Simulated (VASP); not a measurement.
Consider the following.

```
Ag
1.0
    5.07960     0.00000     0.00000
    3.38640     3.78611     0.00000
    0.00000     0.00000    30.04923
Ag
16
Cartesian
  6.33135   2.83146   8.18352
  0.42091   0.18824   8.97437
  2.98569   1.33524   9.85570
  5.49217   2.45617  10.85262
  8.03714   3.59432  11.77555
  2.12437   0.95005  12.68793
  4.66543   2.08644  13.62143
  7.20149   3.22060  14.55840
  1.26451   0.56550  15.49083
  3.80057   1.69967  16.42780
  6.34162   2.83606  17.36130
  0.42885   0.19179  18.27368
  2.97383   1.32994  19.19661
  5.48030   2.45087  20.19353
  8.04508   3.59787  21.07486
  2.13465   0.95464  21.86571
```

These are PBE GGA, VASP's PBE PAW potentials (set 64) (plane waves; VASP) values and carry that method's errors. Run with PREC = Normal, 400 eV cut-off, 7×7×1 Γ-centred mesh, first-order Methfessel-Paxton smearing of 0.10 eV, potentials Ag.

Q: Predict the energy per atom (σ→0), band gap (on the k-mesh) with the smallest direct gap where there is one.

A: 
The band gap (on the k-mesh) comes out as none (metal, semimetal or under 0.01 eV) and the energy per atom (σ→0) is -2.583 eV/atom.

Only differences to runs with the same potentials and settings are physical.

The cell is a thin slab with vacuum, built from Ag (fcc): (210) face.
